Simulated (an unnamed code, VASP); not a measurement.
**CoSi2 (CoSi2 strained to the junction's net) in two plane-wave programs**

Wanted: the spread between two codes on one cell, functional and k mesh. The cell is generated by rule, not measured, and may not be a known phase. Of the first pair: The structure shown is the start of the unnamed-code relaxation below; VASP solves that cell, so the two are compared at the walk's first step.

Program: the unnamed code. Level of theory: plane waves, with VASP 6.6.1 beside it; PBE. Results are calculated unless marked as measured.

### Step 1. The structure

It takes space group R-3m (No. 166, trigonal). Conventional cell: a = 3.820 Å, b = 3.820 Å, c = 9.233 Å, α = 90.00°, β = 90.00°, γ = 120.00°. Si has 4 Co at 2.31 to 2.34 Å nearest. Co has 8 Si at 2.31 to 2.34 Å nearest. Farther neighbours are not listed.

### Step 2. The unnamed code: relaxation, PBE

The unnamed code runs on its default PAW (the set named soft_2) files.

The two programs are compared at the cell with which this relaxation starts, whose forces are those of its first step.

Contents of input.yaml:

```yaml
crystal:
  lattice:
    - [3.82, 0.0, 0.0]
    - [-1.91, 3.3082170425, 0.0]
    - [0.0, 0.0, 9.2325113864]
  atoms:
    - { symbol: Si, position: [0.0, 0.0, 0.0] }
    - { symbol: Co, position: [0.3333333333, 0.6666666667, 0.0833333333] }
    - { symbol: Si, position: [0.6666666667, 0.3333333333, 0.1666666667] }
    - { symbol: Si, position: [0.3333333333, 0.6666666667, 0.3333333333] }
    - { symbol: Co, position: [0.6666666667, 0.3333333333, 0.4166666667] }
    - { symbol: Si, position: [0.0, 0.0, 0.5] }
    - { symbol: Si, position: [0.6666666667, 0.3333333333, 0.6666666667] }
    - { symbol: Co, position: [0.0, 0.0, 0.75] }
    - { symbol: Si, position: [0.3333333333, 0.6666666667, 0.8333333333] }
kpoints:
  mp_grid: { grid: [12, 12, 3] }
scf:
  occupations: { method: fermi_dirac, width: 0.1 }
  max_iter: 150
hamiltonian:
  xc: pbe
relax:
  f_tol: 0.01
  max_steps: 40
  cell: { fix: [a, b, angles] }
```

Started as:

```
$ dft run input.yaml --threads 8 --pin off --max-ram 24576MiB --backend cpu --events-out ev --progress --plain --runs-dir out
```

Numbers of over 12 decimals in the logs are rounded to 6 here.

Output:

```text
Engine: dft, aarch64-unknown-linux-gnu
Pseudopotentials: kind: paw
Pseudopotential: Si, paw, valence charge 4, recommended cutoff 420 eV (normal), Si.paw
Pseudopotential: Co, paw, valence charge 17, recommended cutoff 420 eV (normal), Co.paw
Functional definition: PBE
  parameter kappa = 0.804
  parameter beta = 0.066725
  exchange = pbe_x(kappa = kappa, mu = beta*pi^2/3)
  correlation = pbe_c(beta = beta)
Crystal: 9 atoms, lattice volume = 116.675 Å³
Basis set: ecut = 420 eV, 2275 PW (Γ), exchange–correlation on 54×54×128 points (8 copies of the dense FFT grid, shifted against one another)
Bands: 47, of which v1, the nominal top of the filled ones, is band 38 counted from 1 (37 counted from 0)
Symmetry: 36 space group operations
Space group: R-3m (ITA 166), of the structure as read, at distance tolerance 4.9e-5 Å
k-points: 50 of 432
Non-local potential: Si, projectors of the file, l = 0: 2, l = 1: 2, l = 2: 2
Non-local potential: Co, projectors of the file, l = 0: 3, l = 1: 2, l = 2: 3, l = 3: 1
PAW form: soft (Blöchl's): semilocal exchange-correlation on the pseudo side does not see the compensation charge
PAW one-centre angular grid: Si, 110 points (default); XC on 64 Gauss nodes
PAW one-centre angular grid: Co, 590 points (default); XC on 64 Gauss nodes
Initial density: superposition of atomic densities (neutral atoms: chi_scale 0, normalization atom), corrected by the library's trained network
Initial wavefunctions: pseudopotential atomic-orbital guess
Functional: x = pbe(κ = 0.804, μ = 0.219515), c = pbe(β = 0.066725)
SCF iter   1: F=—  HF=-19197.581108 eV  |F-HF|=—  |Δ(HF+E_count)|=         —  Δρ=4.68e-3  dr2=2.72e-2  ethr=1.77e-3  ⟨swp⟩=7.4  Hψ=9907  notcnv=0  defer=5
preconditioner: auto → Kerker (q_TF=auto, 2.535 Å⁻¹)  [metal: Δε(μ)=0.011 eV  Ē_g=7.097 eV  σ=0.100 eV  W_gap=0.03  n_scr=36 (ndim 8)  ℏωp=24.6 eV  f_vac=0.003  D(μ)=2.91/eV (n_scr^D=24)]
SCF iter   2: F=—  HF=-19197.580861 eV  |F-HF|=—  |Δ(HF+E_count)|=   2.47e-4  Δρ=3.56e-3  dr2=1.71e-2  ethr=3.62e-5  ⟨swp⟩=1.9  Hψ=3362  notcnv=0  defer=6
SCF iter   3: F=—  HF=-19197.582479 eV  |F-HF|=—  |Δ(HF+E_count)|=   1.62e-3  Δρ=5.44e-3  dr2=2.28e-2  ethr=2.28e-5  ⟨swp⟩=2.0  Hψ=3294  notcnv=0  defer=10
SCF iter   4: F=—  HF=-19197.580897 eV  |F-HF|=—  |Δ(HF+E_count)|=   1.58e-3  Δρ=2.75e-3  dr2=6.03e-3  ethr=2.28e-5  ⟨swp⟩=1.0  Hψ=2298  notcnv=0  defer=9
SCF iter   5: F=—  HF=-19197.580503 eV  |F-HF|=—  |Δ(HF+E_count)|=   3.94e-4  Δρ=1.08e-3  dr2=9.46e-4  ethr=8.04e-6  ⟨swp⟩=1.0  Hψ=2298  notcnv=0  defer=9
SCF iter   6: F=—  HF=-19197.580445 eV  |F-HF|=—  |Δ(HF+E_count)|=   5.87e-5  Δρ=1.63e-4  dr2=2.38e-5  ethr=1.26e-6  ⟨swp⟩=2.0  Hψ=2679  notcnv=0  defer=8
SCF iter   7: F=—  HF=-19197.580403 eV  |F-HF|=—  |Δ(HF+E_count)|=   4.21e-5  Δρ=4.70e-5  dr2=2.03e-6  ethr=3.17e-8  ⟨swp⟩=2.1  Hψ=3350  notcnv=0  defer=8
SCF iter   8: F=—  HF=-19197.580403 eV  |F-HF|=—  |Δ(HF+E_count)|=  7.35e-10  Δρ=1.16e-5  dr2=1.12e-7  ethr=2.71e-9  ⟨swp⟩=2.2  Hψ=3377  notcnv=0  defer=8
SCF iter   9: F=-19197.580403 eV  HF=-19197.580403 eV  |F-HF|=2.39e-8  |Δ(HF+E_count)|=   7.65e-9  Δρ=5.91e-6  dr2=2.77e-8  ethr=1.33e-10  ⟨swp⟩=3.8  Hψ=6794  notcnv=0
SCF 1 converged in 9 iterations: F = -19197.580403 eV  dr2 = 2.77e-8
  greatest PAW one-centre occupation: 1.000 electrons in one spin orbital (limit 2), on the Co atom at site 7 (counted from 0), in its partial waves of l = 0
relax step   1: F+E_penalty+E_count = -19197.58040252 eV  Δ(F+E_penalty+E_count) = +0.000e0 eV  max|allowed force component| = 1.431e-1 eV/Å  Δτ_max = 0.0000 Å  P = -1.713 GPa  Ω = 116.675 Å³  fix = [a, b, alpha, beta, gamma]  reactions: a -2.986, b -2.986 GPa  (9 SCF iters, dr2 threshold 1.00e-7 eV, accepted)
[...]
relax step   2: F+E_penalty+E_count = -19197.58368874 eV  Δ(F+E_penalty+E_count) = -3.286e-3 eV  max|allowed force component| = 8.981e-2 eV/Å  Δτ_max = 0.0048 Å  P = -1.693 GPa  Ω = 116.650 Å³  energy of the carried Pulay correction = +1.068e-5 eV  fix = [a, b, alpha, beta, gamma]  reactions: a -2.793, b -2.793 GPa  (6 SCF iters, dr2 threshold 9.00e-7 eV, accepted)
[...]
relax step   3: F+E_penalty+E_count = -19197.58585434 eV  Δ(F+E_penalty+E_count) = -2.166e-3 eV  max|allowed force component| = 5.165e-4 eV/Å  Δτ_max = 0.0083 Å  P = -1.613 GPa  Ω = 116.588 Å³  energy of the carried Pulay correction = +3.763e-5 eV  fix = [a, b, alpha, beta, gamma]  reactions: a -2.441, b -2.441 GPa  (6 SCF iters, dr2 threshold 6.45e-7 eV, accepted)
[...]
relax step   4: F+E_penalty+E_count = -19197.58582162 eV  Δ(F+E_penalty+E_count) = +3.272e-5 eV  max|allowed force component| = 5.180e-4 eV/Å  Δτ_max = 0.0000 Å  P = -1.614 GPa  Ω = 116.588 Å³  fix = [a, b, alpha, beta, gamma]  reactions: a -2.441, b -2.441 GPa  stress off target by 4.21e-2 GPa on what of the cell is left free  SCF on the basis re-selected at this cell (its energy is not comparable with the rows above)  (9 SCF iters)
basis re-selected at this cell: Δ(F+E_penalty+E_count) = +3.272e-5 eV, ΔP = -0.001 GPa vs the last step (what re-selecting the basis moved, of the pressure what is left beyond the Pulay correction that the steps carried, after the strain that the cell walked since its last selection, with what the two solves' SCF thresholds leave and, on support functions, any second-order correction that the steps lacked; it is no m [...]
SCF converged after 9 iterations
Free energy (F): -19197.585822 eV
Harris-Foulkes:  -19197.585822 eV  (|F-HF|=0.00e0)
Internal energy: -19197.487353 eV  (E = F + TS)
E sigma→0 (E₀):  -19197.536587 eV
Entropy (-TS):   -0.098469 eV (-10.941 meV/atom)
Fermi energy:    12.687677 eV
--- Per-component energies (eV) ---
  E_band       = -864.123889
  E_kinetic    = 1639.680688
  E_local      = -12328.172104  (includes V_loc(G=0)·N_el)
  E_nonlocal   = 1503.368701
  E_hartree    = 5361.282182
  E_xc         = -821.219394
  E_vxc        = -914.324387  (∫ρ·V_xc dr)
  E_paw        = -7623.914452  (= ΣΔE_a)
  E_vpaw       = -1487.241468  (= ΣTr[D̂ρ^β])
  E_aug_tail   = 0.000317  (compensation charges beyond the density's cutoff)
  E_ewald      = -6928.513291
  E_smearing   = -0.098469  (= −TS)
  E_closure    = -0.000000  (closes the sum)
  Σ components = -19197.585822   (vs F -19197.585822, Δ=0.00e0)
--- Forces (eV/Å), atoms counted from 1 ---
  atom   1  Si     0.00000000    -0.00000000     0.00051797
  atom   2  Co    -0.00000000     0.00000000     0.00000000
  atom   3  Si     0.00000000     0.00000000    -0.00051797
  atom   4  Si     0.00000000    -0.00000000     0.00051797
  atom   5  Co    -0.00000000     0.00000000     0.00000000
  atom   6  Si    -0.00000000     0.00000000    -0.00051797
  atom   7  Si    -0.00000000    -0.00000000     0.00051797
  atom   8  Co    -0.00000000     0.00000000     0.00000000
  atom   9  Si     0.00000000     0.00000000    -0.00051797
  max |Σ_I F_I| component: 2.47e-17 eV/Å
--- Stress (GPa, compression-positive) ---
       -2.441349      -0.000000       0.000000
        0.000000      -2.441349      -0.000000
        0.000000      -0.000000       0.042051
  P = ⅓ Tr σ = -1.6135 GPa (-16.135 kbar)
--- Relaxed structure (3 steps of the walk, 3 accepted, 1 SCFs on fresh bases) ---
  F+E_penalty+E_count = -19197.58582162 eV   max|allowed force component| = 5.180e-4 eV/Å   (the final SCF, on the basis selected at the relaxed cell)
  cell:  # Å, volume = 116.5877 Å³
    - [3.820000, 0, 0]
    - [-1.910000, 3.308217, 0]
    - [0, 0, 9.225618]
  atoms:
    - { symbol: Si, position: [4.406454488270283e-19, 0, 0.00142218] }
    - { symbol: Co, position: [0.333333, 0.666667, 0.083333] }
    - { symbol: Si, position: [0.666667, 0.333333, 0.165244] }
    - { symbol: Si, position: [0.333333, 0.666667, 0.334756] }
    - { symbol: Co, position: [0.666667, 0.333333, 0.416667] }
    - { symbol: Si, position: [-4.406454488270284e-19, 0, 0.498578] }
    - { symbol: Si, position: [0.666667, 0.333333, 0.668089] }
    - { symbol: Co, position: [0, 0, 0.750000] }
    - { symbol: Si, position: [0.333333, 0.666667, 0.831911] }
```

It took 9.8 s on 8 threads of Arm Neoverse V1, shared host; peak memory 0.73 GiB.

### Step 3. VASP: single point, PBE, start cell, pair 1

The same cell, functional, mesh and smearing now go to VASP, with its own data sets.

Lines of VASP's logs that name or quote its potential files are left out.

Contents of INCAR:

```
SYSTEM = CoSi2
PREC = Accurate
ENCUT = 520
EDIFF = 1E-06
NELM = 120
ISMEAR = -1
SIGMA = 0.1
LREAL = .FALSE.
ALGO = Normal
GGA = PE
NBANDS = 34
LASPH = .TRUE.
LORBIT = 11
LWAVE = .FALSE.
LCHARG = .FALSE.
ISIF = 2
GGA_COMPAT = .FALSE.
KPAR = 2
```

Contents of POSCAR:

```
CoSi2
1.0
    3.8200000000      0.0000000000      0.0000000000
   -1.9100000000      3.3082170000      0.0000000000
    0.0000000000      0.0000000000      9.2325110000
Si Co
6 3
Direct
    0.0000000000      0.0000000000      0.0000000000
    0.6666666667      0.3333333333      0.1666666847
    0.3333333333      0.6666666667      0.3333333694
    0.0000000000      0.0000000000      0.5000000542
    0.6666666667      0.3333333333      0.6666667389
    0.3333333333      0.6666666667      0.8333333153
    0.3333333333      0.6666666667      0.0833333424
    0.6666666667      0.3333333333      0.4166667118
    0.0000000000      0.0000000000      0.7500000812
```

Contents of KPOINTS:

```
Automatic mesh
0
Gamma
12 12 3
0 0 0
```

Potentials, in the order of the species: Si and Co (PBE family, release 64).

Started as:

```
$ mpirun -np 2 vasp_std
```

Output:

```text
[banner, memory and clock lines left out]
running    2 mpi-ranks, on    1 nodes
 distrk:  each k-point on    1 cores,    2 groups
 distr:  one band on    1 cores,    1 groups

 POSCAR found type information on POSCAR SiCo
 POSCAR found :  2 types and       9 ions
 LDA part: xc-table for (Slater+PW92), standard interpolation
 POSCAR, INCAR and KPOINTS ok, starting setup
 FFT: planning ... GRIDC
 FFT: planning ... GRID_SOFT
 FFT: planning ... GRID
 WAVECAR not read
 entering main loop
       N       E                     dE             d eps       ncg     rms          rms(c)
DAV:   1     0.323924496181E+03    0.32392E+03   -0.20935E+04  3400   0.151E+03
DAV:   2    -0.339038431433E+02   -0.35783E+03   -0.34325E+03  3400   0.343E+02
DAV:   3    -0.610073127716E+02   -0.27103E+02   -0.25818E+02  4122   0.108E+02
DAV:   4    -0.621583830810E+02   -0.11511E+01   -0.11388E+01  4310   0.211E+01
DAV:   5    -0.622057320418E+02   -0.47349E-01   -0.47280E-01  4692   0.406E+00    0.246E+01
DAV:   6    -0.734789394900E+02   -0.11273E+02   -0.12891E+02  4788   0.147E+02    0.318E+01
DAV:   7    -0.576611123633E+02    0.15818E+02   -0.60180E+01  4468   0.122E+02    0.759E+00
DAV:   8    -0.582632742728E+02   -0.60216E+00   -0.75502E+00  4102   0.138E+01    0.550E+00
DAV:   9    -0.579405767069E+02    0.32270E+00   -0.98869E-01  4846   0.131E+01    0.154E+00
DAV:  10    -0.579419507285E+02   -0.13740E-02   -0.56069E-02  3836   0.142E+00    0.940E-01
DAV:  11    -0.579382460217E+02    0.37047E-02   -0.22095E-02  4674   0.182E+00    0.432E-01
DAV:  12    -0.579376598309E+02    0.58619E-03   -0.13383E-03  5182   0.454E-01    0.193E-01
DAV:  13    -0.579377183321E+02   -0.58501E-04   -0.14452E-03  5214   0.381E-01    0.128E-01
DAV:  14    -0.579376007948E+02    0.11754E-03   -0.41621E-04  5246   0.264E-01    0.233E-02
DAV:  15    -0.579376037700E+02   -0.29752E-05   -0.25606E-05  3852   0.244E-02    0.941E-03
DAV:  16    -0.579376044352E+02   -0.66516E-06   -0.53997E-07  2210   0.683E-03
   1 F= -.57937604E+02 E0= -.57888217E+02  d E =-.987750E-01
```

Hardware: 2 MPI ranks of Intel Xeon Platinum 8488C (Sapphire Rapids), shared host.

(Part 1 of 2 ends here.)

[Lines on the potential files, build, host, timing and source positions are cut from VASP's logs without a mark.]

[Logs are printed without paths, hosts, clocks, repeated set-up lines and the standing remarks that a program may print on its own settings, such as how far it seeks lower states.]

[Hosts, paths, dates, database ids (printed as entryN), source tags and the programs' standing remarks are cut or masked in the printed files.]

[VASP runs that did not converge can be left out without a line of their own.]
